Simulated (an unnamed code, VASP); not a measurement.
# CdSe: VASP beside the unnamed code

Aim: how closely do two programs agree when they are given the same cell, functional and k mesh? The cell is taken from a series of runs on this material, whose earlier steps may have relaxed, scaled, displaced or heated it; both programs get it as it stands.

Method: plane waves, with VASP 6.6.1 beside it; PBEsol, in the unnamed code.

### 1. The structure

The cell holds 2 atoms: 1 Cd and 1 Se. Its edges and angles: a = 4.361 Å, b = 4.264 Å, c = 24.400 Å, α = 90.0°, β = 90.0°, γ = 120.8°. Vacuum lies along c.

Structure file:

```xyz
2
Lattice="4.3615 0.0000 0.0000 -2.1807 3.6638 0.0000 0.0000 0.0000 24.4000" Properties=species:S:1:pos:R:3
Cd    0.0000    2.4240   10.2105
Se    2.1807    1.2399    9.7895
```

### 2. VASP: zone-centre phonons, PBEsol, pair 1

Second derivatives magnify differences that forces hide, and they need a tight electronic threshold.

Lines of VASP's logs that name or quote its potential files are left out.

Input file INCAR:

```
SYSTEM = CdSe
PREC = Accurate
ENCUT = 500
EDIFF = 1E-08
NELM = 120
ISMEAR = 0
SIGMA = 0.01
LREAL = .FALSE.
ALGO = Normal
GGA = PS
NBANDS = 15
LORBIT = 11
LWAVE = .FALSE.
LCHARG = .FALSE.
ISIF = 2
IBRION = 8
LASPH = .TRUE.
GGA_COMPAT = .FALSE.
EFERMI = MIDGAP
NELMDL = -8
KPAR = 2
```

Input file POSCAR:

```
CdSe
1.0
    4.3614568100      0.0000000000      0.0000000000
   -2.1807284050      3.6638184232      0.0000000000
    0.0000000000      0.0000000000     24.4000000000
Cd Se
1 1
Direct
    0.3307975284      0.6615950568      0.4184651146
    0.6692024716      0.3384049432      0.4012070166
```

Input file KPOINTS:

```
Automatic mesh
0
Gamma
9 9 1
0 0 0
```

Potentials, in the order of the species: Cd and Se (PBE family, release 64).

Command:

```console
$ mpirun -np 2 vasp_std
```

Numbers of over 12 decimals in the logs are rounded to 6 here.

The log of the run:

```text
[banner, memory and clock lines left out]
running    2 mpi-ranks, on    1 nodes
 distrk:  each k-point on    1 cores,    2 groups
 distr:  one band on    1 cores,    1 groups

 POSCAR found type information on POSCAR CdSe
 POSCAR found :  2 types and       2 ions
|                                                                             |
|               ----> ADVICE to this user running VASP <----                  |
|                                                                             |
|     You enforced a specific xc type in the INCAR file but a different       |
|     [... a line on the potential file left out ...]
|     I HOPE YOU KNOW WHAT YOU ARE DOING!                                     |
|                                                                             |

 LDA part: xc-table for (Slater+PW92), standard interpolation
 POSCAR, INCAR and KPOINTS ok, starting setup
 FFT: planning ... GRIDC
 FFT: planning ... GRID_SOFT
 FFT: planning ... GRID
 WAVECAR not read
 entering main loop
       N       E                     dE             d eps       ncg     rms          rms(c)
DAV:   1     0.143704442091E+03    0.14370E+03   -0.52607E+03   750   0.782E+02
DAV:   2     0.844007895761E+01   -0.13526E+03   -0.12515E+03  1025   0.185E+02
DAV:   3    -0.582692211549E+01   -0.14267E+02   -0.14181E+02   849   0.757E+01
DAV:   4    -0.608298458902E+01   -0.25606E+00   -0.25565E+00   995   0.105E+01
DAV:   5    -0.608550919873E+01   -0.25246E-02   -0.25237E-02   855   0.883E-01
DAV:   6    -0.608554926293E+01   -0.40064E-04   -0.40064E-04  1009   0.115E-01
DAV:   7    -0.608555014039E+01   -0.87746E-06   -0.87744E-06   947   0.152E-02
DAV:   8    -0.608555016323E+01   -0.22837E-07   -0.22725E-07  1002   0.241E-03    0.647E+00
DAV:   9    -0.555311119349E+01    0.53244E+00   -0.10778E+00   970   0.118E+01    0.489E+00
DAV:  10    -0.552128210795E+01    0.31829E-01   -0.39997E-01   988   0.386E+00    0.149E+00
DAV:  11    -0.551668790967E+01    0.45942E-02   -0.53861E-02   876   0.268E+00    0.316E-01
DAV:  12    -0.551667088410E+01    0.17026E-04   -0.49935E-03  1023   0.836E-01    0.943E-02
DAV:  13    -0.551683603230E+01   -0.16515E-03   -0.39903E-04   932   0.189E-01    0.492E-02
DAV:  14    -0.551696434932E+01   -0.12832E-03   -0.37289E-04   932   0.120E-01    0.184E-02
[...]
DAV:  22    -0.551738338582E+01   -0.72233E-05   -0.21214E-07   918   0.126E-03    0.522E-04
DAV:  23    -0.551738593145E+01   -0.25456E-05   -0.76013E-08   826   0.746E-04    0.343E-04
DAV:  24    -0.551738684978E+01   -0.91833E-06   -0.20713E-08   711   0.367E-04    0.230E-04
DAV:  25    -0.551738726575E+01   -0.41597E-06   -0.57548E-09   802   0.268E-04    0.137E-04
DAV:  26    -0.551738740640E+01   -0.14065E-06   -0.11453E-09   706   0.143E-04    0.427E-05
DAV:  27    -0.551738744954E+01   -0.43147E-07    0.93019E-10   732   0.542E-05    0.881E-06
DAV:  28    -0.551738746778E+01   -0.18234E-07    0.10833E-09   662   0.447E-05    0.119E-05
DAV:  29    -0.551738747266E+01   -0.48838E-08    0.12689E-09   697   0.178E-05
   1 F= -.55173875E+01 E0= -.55173875E+01  d E =0.000000E+00
 Linear response reoptimize wavefunctions to high precision
DAV:   1    -0.551738747360E+01   -0.93360E-09    0.13145E-09   697   0.908E-06
DAV:   2    -0.551738747368E+01   -0.81400E-10    0.13192E-09   725   0.297E-06
DAV:   3    -0.551738747363E+01    0.44110E-10    0.13231E-09   795   0.908E-07
 Linear response DOF=           6
 Linear response progress:
  Degree of freedom:   1/  6
       N       E                     dE             d eps       ncg     rms          rms(c)
RMM:   1    -0.431265275275E+00   -0.43127E+00   -0.22690E-01  2202   0.338E+00
RMM:   2    -0.430266993105E+00    0.99828E-03   -0.27285E-03  1981   0.388E-01    0.135E-01
RMM:   3    -0.429993477863E+00    0.27352E-03   -0.53436E-05  1885   0.509E-02    0.792E-02
RMM:   4    -0.429684207160E+00    0.30927E-03   -0.26817E-05  1904   0.365E-02    0.611E-03
RMM:   5    -0.429688369825E+00   -0.41627E-05   -0.10959E-06  2215   0.685E-03    0.228E-03
RMM:   6    -0.429715437701E+00   -0.27068E-04   -0.46590E-07  2217   0.322E-03    0.453E-04
RMM:   7    -0.429713762251E+00    0.16754E-05   -0.29523E-08  2170   0.832E-04    0.211E-04
RMM:   8    -0.429714376954E+00   -0.61470E-06   -0.26282E-08  2214   0.597E-04    0.880E-05
RMM:   9    -0.429714145158E+00    0.23180E-06   -0.56167E-09  2228   0.179E-04    0.257E-05
RMM:  10    -0.429714039306E+00    0.10585E-06   -0.36312E-09  2155   0.840E-05    0.620E-06
RMM:  11    -0.429714030730E+00    0.85760E-08    0.22393E-09  2276   0.368E-05    0.229E-06
 first order change of Fermi-energy  -0.38714E-04
 force on displaced ion       1 direction 1 :  -8.809   0.000  -0.000
 Linear response progress:
  Degree of freedom:   2/  6
       N       E                     dE             d eps       ncg     rms          rms(c)
RMM:   1    -0.430961256960E+00   -0.43096E+00   -0.22776E-01  1358   0.337E+00
RMM:   2    -0.430076045749E+00    0.88521E-03   -0.26779E-03  1212   0.383E-01    0.134E-01
RMM:   3    -0.429798129710E+00    0.27792E-03   -0.54255E-05  1149   0.504E-02    0.790E-02
RMM:   4    -0.429474506328E+00    0.32362E-03   -0.29171E-05  1173   0.372E-02    0.571E-03
RMM:   5    -0.429479818742E+00   -0.53124E-05   -0.11359E-06  1357   0.689E-03    0.218E-03
[...]
RMM:   1    -0.446856451552E+00   -0.44686E+00   -0.23168E-01  1369   0.334E+00
RMM:   2    -0.447501815092E+00   -0.64536E-03   -0.24026E-03  1236   0.359E-01    0.688E-02
RMM:   3    -0.447130320914E+00    0.37149E-03   -0.53610E-05  1360   0.499E-02    0.444E-02
RMM:   4    -0.446680044197E+00    0.45028E-03   -0.47976E-05  1383   0.371E-02    0.701E-03
RMM:   5    -0.446674018856E+00    0.60253E-05   -0.11457E-06  1404   0.765E-03    0.306E-03
RMM:   6    -0.446698725664E+00   -0.24707E-04   -0.69007E-07  1409   0.438E-03    0.131E-03
RMM:   7    -0.446705638180E+00   -0.69125E-05   -0.40372E-07  1399   0.285E-03    0.673E-04
RMM:   8    -0.446719313744E+00   -0.13676E-04   -0.29477E-07  1409   0.189E-03    0.381E-04
RMM:   9    -0.446722894209E+00   -0.35805E-05   -0.17098E-07  1427   0.105E-03    0.216E-04
RMM:  10    -0.446724921609E+00   -0.20274E-05   -0.16133E-07  1500   0.942E-04    0.115E-04
RMM:  11    -0.446725310346E+00   -0.38874E-06   -0.53488E-08  1484   0.452E-04    0.534E-05
RMM:  12    -0.446725063454E+00    0.24689E-06   -0.24296E-08  1525   0.278E-04    0.341E-05
RMM:  13    -0.446724994429E+00    0.69025E-07   -0.12634E-08  1528   0.185E-04    0.166E-05
RMM:  14    -0.446724961970E+00    0.32459E-07   -0.63347E-09  1528   0.111E-04    0.101E-05
RMM:  15    -0.446724995156E+00   -0.33185E-07   -0.57023E-09  1534   0.786E-05    0.803E-06
RMM:  16    -0.446725015285E+00   -0.20129E-07    0.11279E-09  1507   0.425E-05    0.294E-06
RMM:  17    -0.446725000449E+00    0.14836E-07   -0.26841E-08  1481   0.422E-05    0.173E-06
RMM:  18    -0.446725003108E+00   -0.26593E-08   -0.73162E-09  1367   0.293E-05    0.122E-06
 first order change of Fermi-energy   0.70238E+00
 force on displaced ion       1 direction 3 :   0.000   0.026  -0.876
 Linear response progress:
  Degree of freedom:   4/  6
       N       E                     dE             d eps       ncg     rms          rms(c)
RMM:   1    -0.824488980913E-01   -0.82449E-01    0.12220E-01  3092   0.144E+00
RMM:   2    -0.833753722515E-01   -0.92647E-03   -0.20669E-03  2099   0.305E-01    0.160E-01
RMM:   3    -0.835517615066E-01   -0.17639E-03   -0.18528E-04  1935   0.766E-02    0.863E-02
RMM:   4    -0.838491288522E-01   -0.29737E-03   -0.10923E-04  2187   0.560E-02    0.111E-02
RMM:   5    -0.838542625513E-01   -0.51337E-05   -0.28787E-06  2222   0.123E-02    0.412E-03
RMM:   6    -0.838494747758E-01    0.47878E-05    0.34651E-07  2295   0.209E-03    0.231E-03
RMM:   7    -0.838537797551E-01   -0.43050E-05    0.45194E-07  2177   0.155E-03    0.374E-04
RMM:   8    -0.838547141067E-01   -0.93435E-06    0.12981E-07  2181   0.448E-04    0.988E-05
RMM:   9    -0.838548936638E-01   -0.17956E-06   -0.28294E-08  2175   0.234E-04    0.247E-05
RMM:  10    -0.838550768269E-01   -0.18316E-06   -0.16079E-09  2299   0.599E-05    0.187E-05
RMM:  11    -0.838551931036E-01   -0.11628E-06    0.44976E-08  2131   0.433E-05    0.562E-06
RMM:  12    -0.838551723578E-01    0.20746E-07    0.10471E-08  2190   0.207E-05    0.155E-06
RMM:  13    -0.838551705991E-01    0.17587E-08    0.31442E-08  2016   0.174E-05    0.402E-07
 first order change of Fermi-energy  -0.27929E-03
 force on displaced ion       2 direction 1 :  -8.795  -0.002  -0.001
 Linear response progress:
  Degree of freedom:   5/  6
       N       E                     dE             d eps       ncg     rms          rms(c)
RMM:   1    -0.821550629631E-01   -0.82155E-01    0.11778E-01  1868   0.143E+00
RMM:   2    -0.829632202252E-01   -0.80816E-03   -0.20599E-03  1288   0.308E-01    0.158E-01
RMM:   3    -0.831426186600E-01   -0.17940E-03   -0.14005E-04  1194   0.720E-02    0.862E-02
RMM:   4    -0.834389884513E-01   -0.29637E-03   -0.86168E-05  1339   0.523E-02    0.105E-02
RMM:   5    -0.834494158366E-01   -0.10427E-04   -0.21817E-06  1361   0.108E-02    0.398E-03
RMM:   6    -0.834443396911E-01    0.50761E-05   -0.86634E-08  1395   0.237E-03    0.188E-03
RMM:   7    -0.834485035467E-01   -0.41639E-05   -0.98680E-08  1341   0.131E-03    0.459E-04
RMM:   8    -0.834498260467E-01   -0.13225E-05   -0.83173E-09  1321   0.500E-04    0.103E-04
RMM:   9    -0.834499907844E-01   -0.16474E-06    0.97500E-09  1355   0.206E-04    0.208E-05
RMM:  10    -0.834501518901E-01   -0.16111E-06    0.86019E-10  1374   0.494E-05    0.139E-05
RMM:  11    -0.834502583088E-01   -0.10642E-06    0.23953E-08  1353   0.399E-05    0.517E-06
RMM:  12    -0.834502557137E-01    0.25951E-08    0.13796E-07  1316   0.172E-05    0.236E-06
RMM:  13    -0.834502538611E-01    0.18526E-08    0.32679E-08  1315   0.174E-05    0.168E-06
 first order change of Fermi-energy   0.69263E+00
 force on displaced ion       2 direction 2 :   0.000  -8.429   0.032
 Linear response progress:
  Degree of freedom:   6/  6
       N       E                     dE             d eps       ncg     rms          rms(c)
RMM:   1    -0.108600978969E+00   -0.10860E+00    0.72387E-02  1747   0.124E+00
RMM:   2    -0.107261110085E+00    0.13399E-02   -0.17189E-03  1197   0.255E-01    0.719E-02
RMM:   3    -0.107298887636E+00   -0.37778E-04   -0.99301E-05  1385   0.604E-02    0.456E-02
RMM:   4    -0.107385137341E+00   -0.86250E-04   -0.63883E-05  1416   0.384E-02    0.138E-02
RMM:   5    -0.107372852901E+00    0.12284E-04   -0.24596E-06  1401   0.108E-02    0.350E-03
RMM:   6    -0.107364991786E+00    0.78611E-05   -0.16365E-07  1434   0.232E-03    0.131E-03
RMM:   7    -0.107361422908E+00    0.35689E-05   -0.19517E-07  1431   0.166E-03    0.592E-04
RMM:   8    -0.107354998878E+00    0.64240E-05   -0.18050E-07  1428   0.144E-03    0.353E-04
RMM:   9    -0.107352141379E+00    0.28575E-05   -0.11301E-07  1428   0.933E-04    0.170E-04
RMM:  10    -0.107351586595E+00    0.55478E-06   -0.64343E-08  1477   0.539E-04    0.992E-05
RMM:  11    -0.107351769625E+00   -0.18303E-06   -0.48391E-08  1481   0.416E-04    0.468E-05
RMM:  12    -0.107351722333E+00    0.47292E-07   -0.92876E-09  1520   0.192E-04    0.263E-05
RMM:  13    -0.107351599021E+00    0.12331E-06    0.65140E-09  1523   0.160E-04    0.151E-05
RMM:  14    -0.107351664441E+00   -0.65420E-07    0.12869E-08  1487   0.407E-05    0.719E-06
RMM:  15    -0.107351741203E+00   -0.76762E-07    0.56002E-09  1534   0.679E-05    0.647E-06
RMM:  16    -0.107351728165E+00    0.13038E-07    0.18996E-08  1385   0.253E-05    0.310E-06
RMM:  17    -0.107351728600E+00   -0.43588E-09   -0.46477E-09  1453   0.295E-05    0.242E-06
 first order change of Fermi-energy  -0.70282E+00
 force on displaced ion       2 direction 3 :   0.000   0.037  -0.865
 Linear response finished
```

OUTCAR, selected parts (step 2):

```text
ion  position               nearest neighbor table
   1  0.331  0.662  0.418-   2 2.52   2 2.52   2 2.52
   2  0.669  0.338  0.401-   1 2.52   1 2.52   1 2.52

  LATTYP: Found a base centered orthorhombic cell.
 ALAT       =     4.3614568100
 B/A-ratio  =     1.6800892834
 C/A-ratio  =     5.5944609939

 Subroutine GETGRP returns: Found  2 space group operations
 (whereof  2 operations were pure point group operations)

The static configuration has the point symmetry C_1h.

 Found     25 irreducible k-points:

   k-points           NKPTS =     25   k-points in BZ     NKDIM =     25   number of bands    NBANDS=     15

   dimension x,y,z NGX =    32 NGY =   32 NGZ =  180
   dimension x,y,z NGXF=    64 NGYF=   64 NGZF=  360

   ENCUT  =  500.0 eV  36.75 Ry    6.06 a.u.   7.95  7.77 44.49*2*pi/ulx,y,z

   NELECT =      18.0000    total number of electrons

 k-points in reciprocal lattice and weights: Automatic mesh
   0.00000000  0.00000000  0.00000000       0.012
   0.11111111  0.00000000  0.00000000       0.049
   0.22222222  0.00000000  0.00000000       0.049
   0.33333333  0.00000000  0.00000000       0.049
   0.44444444  0.00000000  0.00000000       0.049
   0.00000000  0.11111111  0.00000000       0.025
   0.11111111  0.11111111  0.00000000       0.049
   0.22222222  0.11111111  0.00000000       0.049
   0.33333333  0.11111111  0.00000000       0.049
[...]
0.00000000  0.44444444  0.00000000       0.025
   0.11111111  0.44444444  0.00000000       0.025

 average (electrostatic) potential at core
       1 -45.3557       2 -61.5245

  Total        0.7277474      1.1544351      0.0080235      0.0000000     -0.0005290      0.0000000
  in kB        2.9904455      4.7437824      0.0329702      0.0000000     -0.0021736      0.0000000
  external PRESSURE =       2.5890660 kB  Pullay stress =       0.0000000 kB

  energy-cutoff  :      500.00
  volume of cell :      389.90
      direct lattice vectors                 reciprocal lattice vectors
     4.361456810  0.000000000  0.000000000     0.229281188  0.136469645  0.000000000
    -2.180728405  3.663818423  0.000000000     0.000000000  0.272939290  0.000000000
     0.000000000  0.000000000 24.400000000     0.000000000  0.000000000  0.040983607

 POSITION                                       TOTAL-FORCE (eV/Angst)
 -----------------------------------------------------------------------------------
     -0.00000      2.42396     10.21055         0.000000     -0.001023      0.030157
      2.18073      1.23985      9.78945         0.000000      0.001023     -0.030157
 -----------------------------------------------------------------------------------
    total drift:                                0.000000      0.000187     -0.000539

 Eigenvectors and eigenvalues of the dynamical matrix
 ----------------------------------------------------

   1 f  =    6.810015 THz    42.788589 2PiTHz  227.157664 cm-1    28.163948 meV
             X         Y         Z           dx          dy          dz
     -0.000000  2.423964 10.210549     0.642644    0.000000    0.000000
      2.180728  1.239854  9.789451    -0.766165   -0.000000    0.000000

   2 f  =    6.666778 THz    41.888603 2PiTHz  222.379783 cm-1    27.571567 meV
             X         Y         Z           dx          dy          dz
     -0.000000  2.423964 10.210549     0.000000   -0.642647    0.002382
      2.180728  1.239854  9.789451    -0.000000    0.766151   -0.003309

   3 f  =    2.140296 THz    13.447875 2PiTHz   71.392585 cm-1     8.851548 meV
             X         Y         Z           dx          dy          dz
     -0.000000  2.423964 10.210549     0.000000   -0.004070   -0.644825
      2.180728  1.239854  9.789451     0.000000    0.001892    0.764317

   4 f/i=    0.001243 THz     0.007812 2PiTHz    0.041471 cm-1     0.005142 meV
             X         Y         Z           dx          dy          dz
     -0.000000  2.423964 10.210549    -0.000000    0.638560   -0.423536
      2.180728  1.239854  9.789451    -0.000000    0.535406   -0.355246

   5 f/i=    0.002699 THz     0.016957 2PiTHz    0.090024 cm-1     0.011162 meV
             X         Y         Z           dx          dy          dz
     -0.000000  2.423964 10.210549     0.766165    0.000000   -0.000000
      2.180728  1.239854  9.789451     0.642644    0.000000   -0.000000

   6 f/i=    0.008656 THz     0.054384 2PiTHz    0.288718 cm-1     0.035796 meV
             X         Y         Z           dx          dy          dz
     -0.000000  2.423964 10.210549    -0.000000   -0.423355   -0.636249
      2.180728  1.239854  9.789451    -0.000000   -0.355456   -0.538154

 ELASTIC MODULI CONTR FROM IONIC RELAXATION (kBar)
 Direction    XX          YY          ZZ          XY          YZ          ZX
 --------------------------------------------------------------------------------
 XX        -111.2091     -7.6724     -5.6189     -0.0000    -16.0070     -0.0000
 YY          -7.6724   -118.0299     -6.5740      0.0000     18.0532      0.0000
 ZZ          -5.6189     -6.5740     -0.6096     -0.0000      0.1999      0.0000
 XY          -0.0000      0.0000     -0.0000    -47.7807     -0.0000    -18.2256
 YZ         -16.0070     18.0532      0.1999     -0.0000     -5.4275     -0.0000
 ZX          -0.0000      0.0000      0.0000    -18.2256     -0.0000     -6.9520
 --------------------------------------------------------------------------------
```

[end of part 1 of 3]

[Lines on the potential files, build, host, timing and source positions are cut from VASP's logs without a mark.]

[Logs are printed without paths, hosts, clocks, repeated set-up lines and the standing remarks that a program may print on its own settings, such as how far it seeks lower states.]

[Hosts, paths, dates, database ids (printed as entryN), source tags and the programs' standing remarks are cut or masked in the printed files.]

[VASP runs that did not converge can be left out without a line of their own.]
